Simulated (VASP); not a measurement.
VASP runs on HfGa$_{5}$Co (space group P4/mmm) share one base input (PBEsol GGA, plane waves, VASP's PBE PAW potentials (set 64)) and change the settings named in each case.

### POSCAR
```
HfGa5Co
1
    4.0961700000     0.0000000000     0.0000000000
    0.0000000000     4.0961700000     0.0000000000
    0.0000000000     0.0000000000     6.5239800000
Hf Ga Co
1 5 1
Direct
  0.0000000000   0.0000000000   0.0000000000
  0.0000000000   0.5000000000   0.3035200000
  0.0000000000   0.5000000000   0.6964800000
  0.5000000000   0.0000000000   0.3035200000
  0.5000000000   0.0000000000   0.6964800000
  0.5000000000   0.5000000000   0.0000000000
  0.0000000000   0.0000000000   0.5000000000
```

**KPOINTS**
```
Automatic mesh
0
Gamma
5 5 4
0 0 0
```

**INCAR**
```
! general
SYSTEM  = HfGa5Co
PREC    = Accurate
ENCUT   = 300
LREAL   = .False.
LASPH   = .True.

! electronic loop
EDIFF   = 1E-6
NELM    = 100
ALGO    = Normal
LMAXMIX = 6

! smearing
ISMEAR  = 0
SIGMA   = 0.136

! functional
GGA     = PS

! ions
ISIF    = 2

! output
LWAVE   = .False.
LCHARG  = .False.
```

POTCAR, in this order: Hf_pv Ga_d Co (PBE.64 set). Program: vasp_std.

```tsv
change	E (eV/atom)	P (GPa)	largest force (eV/Å)	−TS (eV)
base run	-5.4019	-1.41	0.043	-0.0335
GGA removed, POTCAR Hf_pv Ga_d Co (LDA.64 set)	-5.6870	-5.07	0.010	-0.0351
GGA_COMPAT = .FALSE., LNONCOLLINEAR = .TRUE., LSORBIT = .TRUE., MAGMOM = 0.0 0.0 0.0 0.0 0.0 0.0 0.0 0.0 0.0 0.0 0.0 0.0 0.0 0.0 0.0 0.0 0.0 0.0 0.0 0.0 0.0, program vasp_ncl	-5.5045	-1.51	0.046	-0.0334
KPOINTS 2×2×1 Γ-centred mesh	-5.2626	2.04	0.307	-0.0401
```
 Energies of different potentials or functionals have different zeros.

The structure comes from a computed database's HfGa5Co entry (P4/mmm); how it stands against other phases isn't given here. The cell was not relaxed at this level. The run is not spin-polarised, so no magnetic state was tried.
